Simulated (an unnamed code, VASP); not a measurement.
# InBi (buckled honeycomb sheet of InBi) in two plane-wave programs, part 2 of 2

Wanted: the spread between two codes on one cell, functional and k mesh. Of the first pair: The structure shown is the end of the unnamed-code relaxation below.

VASP 6.6.1 and the unnamed code.

So far: The structure; the unnamed code: relaxation, PBE; VASP: single point, PBE, cell relaxed in part, pair 1.

## (3) VASP: single point, PBE, cell relaxed in part, pair 1 (continued)

Level of this step: VASP Kohn-Sham DFT of a periodic cell, PBE, VASP PAW PBE potentials, recommended; plane waves and PAW (In_d, Bi_d) (VASP).

Numbers of over 12 decimals in the logs are rounded to 6 here.

From OUTCAR (step 3):

```text
 ion  position               nearest neighbor table
   1  0.333  0.667  0.531-   2 2.91   2 2.91   2 2.91
   2  0.667  0.333  0.469-   1 2.91   1 2.91   1 2.91

----------------------------------------------------------------------------------------

  volume of cell :     272.8116

  direct lattice vectors                    reciprocal lattice vectors
     4.812786655 -0.000000283  0.000000000     0.207779838  0.119961729  0.000000000
    -2.406393083  4.167995648  0.000000000     0.000000014  0.239923483  0.000000000
     0.000000000  0.000000000 13.600000000     0.000000000  0.000000000  0.073529412

 Following reciprocal coordinates:
            Coordinates               Weight
  0.000000  0.000000  0.000000      1.000000
  0.166667 -0.000000  0.000000      6.000000
  0.333333  0.000000  0.000000      6.000000
  0.500000  0.000000  0.000000      3.000000
  0.166667  0.166667  0.000000      6.000000
  0.333333  0.166667  0.000000     12.000000
  0.333333  0.333333  0.000000      2.000000
   k-points           NKPTS =      7   k-points in BZ     NKDIM =      7   number of bands    NBANDS=     21
   number of dos      NEDOS =    301   number of ions     NIONS =      2
   total plane-waves  NPLWV = 139968
   dimension x,y,z NGX =    36 NGY =   36 NGZ =  108
   dimension x,y,z NGXF=    72 NGYF=   72 NGZF=  216
   ions per type =               1   1
   NGX,Y,Z   is equivalent  to a cutoff of  12.44, 12.44, 13.20 a.u.
   NGXF,Y,Z  is equivalent  to a cutoff of  24.87, 24.87, 26.40 a.u.
 SYSTEM =  unknown system
   PREC   = accura    normal or accurate (medium, high low for compatibility)
   ISTART =      0    job   : 0-new  1-cont  2-samecut
   ICHARG =      2    charge: 1-file 2-atom 10-const
   ISPIN  =      1    spin polarized calculation?
   LNONCOLLINEAR =      F non collinear calculations
   LSORBIT =      F    spin-orbit coupling
   LASPH  =      T    aspherical Exc in radial PAW
   ENCUT  =  520.0 eV  38.22 Ry    6.18 a.u.   8.95  8.95 25.29*2*pi/ulx,y,z
   NELM   =     80;   NELMIN=  2; NELMDL= -5     # of ELM steps
[...]
ISIF   =      2    stress and relaxation
   ISYM   =      2    0-nonsym 1-usesym 2-fastsym
   POTIM  = 0.5000    time-step for ionic-motion
   TEBEG  =    0.0;   TEEND  =   0.0 temperature during run
   PSTRESS=    0.0 pullay stress
   NELECT =      28.0000    total number of electrons
   NUPDOWN=      -1.0000    fix difference up-down
   EMIN   =  10.00;   EMAX   =-10.00  energy-range for DOS
   EFERMI =   0.00;   METHOD = LEGACY
   ISMEAR =    -1;   SIGMA  =   0.05  broadening in eV -4-tet -1-fermi 0-gaus
   EFERMI_NEDOS =   21; number of points for ismear=-14 and -15
   IALGO  =     38    algorithm
   IMIX   =      4    mixing-type and parameters
     AMIX     =   0.40;   BMIX     =  1.00
     AMIX_MAG =   1.60;   BMIX_MAG =  1.00
  volume/ion in A,a.u.               =     136.41       920.51
  Fermi-wavevector in a.u.,A,eV,Ry     =   0.766490  1.448456  7.993520  0.587507
  Thomas-Fermi vector in A             =   1.866840
   LORBIT       =      0    0 simple, 1 ext, 2 COOP (PROOUT), +10 PAW based schemes
   GGA     = PE    functional components
   LHFCALC =     F    Hartree Fock is set to
   AEXX    =    0.0000 exact exchange contribution
   IVDW    =     0    specifies the selected vdW correction
   LEPSILON=     F    determine dielectric tensor
   LRPA    =     F    only Hartree local field effects (RPA)
 non-spin polarized calculation
  energy-cutoff  :      520.00
  volume of cell :      272.81
 maximum number of plane-waves:      7383
 NGX is ok and might be reduce to    36
   NGX = 17   NGY = 17   NGZ = 51

 number of electron      27.9999991 magnetization

 Free energy of the ion-electron system (eV)
  ---------------------------------------------------
  PAW double counting   =      3516.14167113    -3479.22682541
  entropy T*S    EENTRO =        -0.00373495
  ext. energy  EPLUGINS =         0.00000000
  ---------------------------------------------------
  free energy    TOTEN  =        -5.78499947 eV

  energy without entropy =       -5.78126452  energy(sigma->0) =       -5.78313199

 E-fermi :  -1.9233

 val. band max:       -2.0219266343   @ k =   0.0000   0.0000   0.0000
 cond. band min:      -1.8682692807   @ k =   0.0000   0.0000   0.0000
 fundamental gap:      0.1536573536
 Fermi energy:        -1.9233067491

 k-point     1 :       0.0000    0.0000    0.0000
  band No.  band energies     occupation
      1     -23.9773      2.00000
      2     -23.9773      2.00000
      3     -23.9453      2.00000
      4     -23.9386      2.00000
      5     -23.9386      2.00000
      6     -16.3605      2.00000
      7     -16.2905      2.00000
      8     -16.2905      2.00000
      9     -16.2088      2.00000
     10     -16.2088      2.00000
     11     -12.5342      2.00000
     12      -4.9842      2.00000
     13      -2.0219      1.75574
     14      -2.0219      1.75574
     15      -1.8683      0.49920
     16       0.5509      0.00000
     17       1.9195      0.00000
     18       1.9195      0.00000
     19       2.3381      0.00000
     20       2.7091      0.00000
     21       3.7598      0.00000

 k-point     2 :       0.1667   -0.0000    0.0000
  band No.  band energies     occupation
      1     -23.9777      2.00000
      2     -23.9766      2.00000
      3     -23.9448      2.00000
      4     -23.9388      2.00000
      5     -23.9382      2.00000
      6     -16.3565      2.00000
      7     -16.2970      2.00000
      8     -16.2911      2.00000
      9     -16.2134      2.00000
     10     -16.2034      2.00000
     11     -12.3922      2.00000
     12      -5.4148      2.00000
     13      -3.0605      2.00000
     14      -2.3697      1.99973
     15      -0.5727      0.00000
     16       0.6049      0.00000
     17       1.6368      0.00000
     18       2.5433      0.00000
     19       2.5808      0.00000
     20       2.9151      0.00000
     21       3.8445      0.00000

 k-point     3 :       0.3333    0.0000    0.0000
  band No.  band energies     occupation
      1     -23.9787      2.00000
      2     -23.9752      2.00000
      3     -23.9438      2.00000
      4     -23.9392      2.00000
      5     -23.9376      2.00000
      6     -16.3486      2.00000
      7     -16.3098      2.00000
      8     -16.2925      2.00000
      9     -16.2224      2.00000
     10     -16.1925      2.00000
     11     -12.0624      2.00000
     12      -6.4544      2.00000
     13      -3.0048      2.00000
     14      -2.8928      2.00000
     15      -0.6443      0.00000
     16       0.2975      0.00000
     17       2.2785      0.00000
     18       3.4061      0.00000
     19       3.6006      0.00000
     20       3.6622      0.00000
     21       4.3621      0.00000

------------------------ aborting loop because EDIFF is reached ----------------------------------------

  FORCE on cell =-STRESS in cart. coord.  units (eV):
  Direction    XX          YY          ZZ          XY          YZ          ZX
  --------------------------------------------------------------------------------------
  augment   291.33777   291.33776   292.37593    -0.00001    -0.00000     0.00000
  -------------------------------------------------------------------------------------
  Total       -0.0157626     -0.0157626     -0.0292266      0.0000000     -0.0000000      0.0000000
  in kB       -0.0925711     -0.0925711     -0.1716431      0.0000000     -0.0000000      0.0000000
  external PRESSURE =      -0.1189284 kB  Pullay stress =       0.0000000 kB

 VOLUME and BASIS-vectors are now :
 -----------------------------------------------------------------------------
  energy-cutoff  :      520.00
  volume of cell :      272.81
      direct lattice vectors                 reciprocal lattice vectors
     4.812786655 -0.000000283  0.000000000     0.207779838  0.119961729  0.000000000
    -2.406393083  4.167995648  0.000000000     0.000000014  0.239923483  0.000000000
     0.000000000  0.000000000 13.600000000     0.000000000  0.000000000  0.073529412

 POSITION                                       TOTAL-FORCE (eV/Angst)
 -----------------------------------------------------------------------------------
      0.00000      2.77866      7.22597         0.000000     -0.000000     -0.000518
      2.40639      1.38933      6.37403        -0.000000      0.000000      0.000518
 -----------------------------------------------------------------------------------
    total drift:                               -0.000000      0.000000      0.000196

  FREE ENERGIE OF THE ION-ELECTRON SYSTEM (eV)
  ---------------------------------------------------
  free  energy   TOTEN  =        -5.7849994677 eV

  energy  without entropy=       -5.7812645161  energy(sigma->0) =       -5.78313199

[... 4 further parts left out ...]
```

## (4) Side by side

Known differences besides the potentials themselves: the cutoff is 420 eV in the unnamed code and 520 eV in VASP; the unnamed code's pressure holds a Pulay correction, VASP's none. Total energies have different zeros and are not compared.

The two programs side by side:

| quantity | unnamed code | VASP | difference |
| --- | --- | --- | --- |
| pressure (GPa) | 0.00 | -0.01 | +0.01 |
| gap on the k mesh (eV) | 0.163 | 0.154 | +0.009 |

A gap on the mesh is an upper bound, since the band edges may lie between its points; neither run holds spin-orbit coupling, which can move the band edges of a compound of Bi. Where the cell holds vacuum, a pressure given here is an average over it and none of the material.

## (5) the unnamed code: relaxation, PBE

The two programs are compared at the cell with which this relaxation starts, whose forces are those of its first step.

The structure compared here is the start of the unnamed-code relaxation; VASP solves that cell, so the two are compared at the walk's first step.

This is the run of step 2 again, met here at its other cell.

## (6) VASP: single point, PBE, start cell, pair 2

The same cell, functional, mesh and smearing now go to VASP, with its own data sets.

File INCAR:

```
PREC = Accurate ; ENCUT = 520
EDIFF = 1E-7 ; ISMEAR = -1
SIGMA = 0.05 ; LREAL = False
LASPH = True ; NELM = 100
ALGO = Normal ; ISIF = 2
LWAVE = False ; LCHARG = False
GGA = PE ; NBANDS = 21
```

File POSCAR:

```
InBi
1.0
    4.8418785481     -0.0000002844      0.0000000000
   -2.4209390277      4.1931899669      0.0000000000
    0.0000000000      0.0000000000     13.6000000000
In Bi
1 1
Direct
    0.3333333333      0.6666666667      0.5307850408
    0.6666666667      0.3333333333      0.4692149592
```

File KPOINTS:

```
regular mesh
0
Gamma
  6 6 1
```

The projector-augmented-wave data sets are In_d and Bi_d (PBE family, release 64).

On the command line:

```bash
$ mpirun -np 1 vasp_std > vasp.out
```

The program printed:

```text
[... set-up lines as in an earlier step ...]
 entering main loop
N       E                     dE             d eps       ncg     rms          rms(c)
DAV:   1     0.224585415024E+03    0.22459E+03   -0.12303E+04   310   0.107E+03
DAV:   2     0.121002108910E+02   -0.21249E+03   -0.20844E+03   319   0.297E+02
DAV:   3    -0.533968337035E+01   -0.17440E+02   -0.17392E+02   372   0.115E+02
DAV:   4    -0.590907258373E+01   -0.56939E+00   -0.56926E+00   351   0.243E+01
[...]
DAV:  19    -0.578369622607E+01   -0.47492E-06   -0.36171E-08   263   0.941E-04    0.944E-05
DAV:  20    -0.578369646963E+01   -0.24356E-06   -0.11585E-08   263   0.630E-04    0.106E-04
DAV:  21    -0.578369655052E+01   -0.80893E-07   -0.45282E-09   268   0.354E-04
   1 F= -.57836966E+01 E0= -.57815260E+01  d E =-.434100E-02
```

OUTCAR, selected parts (step 6):

```text
 POSITION                                       TOTAL-FORCE (eV/Angst)
 -----------------------------------------------------------------------------------
      0.00000      2.79546      7.21868         0.000000      0.000000     -0.003923
      2.42094      1.39773      6.38132        -0.000000     -0.000000      0.003923
 -----------------------------------------------------------------------------------
    total drift:                               -0.000000      0.000000     -0.000034

  FREE ENERGIE OF THE ION-ELECTRON SYSTEM (eV)
  ---------------------------------------------------
  free  energy   TOTEN  =        -5.7836965505 eV

  energy  without entropy=       -5.7793555465  energy(sigma->0) =       -5.78152605

[... 1 further part left out ...]
[key lines of the parts left out:]
E-fermi :  -2.0071
```

## (7) Side by side

Where the cell holds vacuum, a pressure given here is an average over it and none of the material.

## (8) Results

```yaml
difference_in_gap_on_the_k_mesh_single_point_pbe_cell_relaxed_in_part_pair_1: 0.0092 eV
r_m_s_force_difference_single_point_pbe_start_cell_pair_2: 0.42 meV/Å
```

**Reading.** The difference in gap on the k mesh is 0.0092 eV (single point, PBE, cell relaxed in part, pair 1), within the 0.08 eV picked in this series as the mark of a large difference. Such differences can come from data sets, numerical settings and the points named under the comparisons, not from the functional's error against experiment.

[Lines on the potential files, build, host, timing and source positions are cut from VASP's logs without a mark.]

[Logs are printed without paths, hosts, clocks, repeated set-up lines and the standing remarks that a program may print on its own settings, such as how far it seeks lower states.]

[Hosts, paths, dates, database ids (printed as entryN), source tags and the programs' standing remarks are cut or masked in the printed files.]

[VASP runs that did not converge can be left out without a line of their own.]
